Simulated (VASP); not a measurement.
Here is the system:

```
CELL_PARAMETERS angstrom
      1.33000    -2.30363     0.00000
      1.33000     2.30363     0.00000
      0.00000     0.00000     4.95000
ATOMIC_POSITIONS crystal
  Zn 0.33333 0.66667 0.25000
  Zn 0.66667 0.33333 0.75000
```

These are PBE GGA with D3 dispersion (Becke-Johnson damping), VASP's PBE PAW potentials (set 64) (plane waves; VASP) values and carry that method's errors. Settings: 520 eV cut-off, 14×14×7 Γ-centred mesh, first-order Methfessel-Paxton smearing of 0.10 eV, potentials Zn.

Energy and stress use the plane-wave basis of the starting cell.

**Question.** The ions, cell shape and volume are relaxed. Which structure does the run end with?

**Answer.** 
```
CELL_PARAMETERS angstrom
      1.32544    -2.29573     0.00000
      1.32544     2.29573     0.00000
      0.00000     0.00000     4.64790
ATOMIC_POSITIONS crystal
  Zn 0.33333 0.66667 0.25000
  Zn 0.66667 0.33333 0.75000
```
Space group P6_3/mmc (194), at a tolerance of 0.03 Å.

**Question.** How do energy and volume change from the first to the last step?

**Answer.** The energy (σ→0) changes by -18.0 meV/atom and the volume by -6.7 %, in 13 ionic steps.

```
step  E(σ→0) (eV)  max force (eV/Å)  pressure (GPa)  volume (Å³)
----  -----------  ----------------  --------------  -----------
1         -3.0118             0.000           -4.16        30.33
2         -3.0396             0.000            0.04        28.64
3         -3.0397             0.000            0.37        28.52
4         -3.0434             0.000            0.26        28.45
5         -3.0451             0.000            0.19        28.40
6         -3.0477             0.000            0.11        28.29
7         -3.0477             0.000            0.13        28.28
8         -3.0477             0.000           -0.11        28.29
9         -3.0476             0.000            0.34        28.23
10        -3.0477             0.000            0.22        28.27
11        -3.0477             0.000            0.20        28.28
12        -3.0477             0.000            0.12        28.28
13        -3.0477             0.000            0.10        28.29
```

The compound is Zn in the hcp structure. This run relaxes it. Symmetry was kept, so distortions that lower it aren't found.
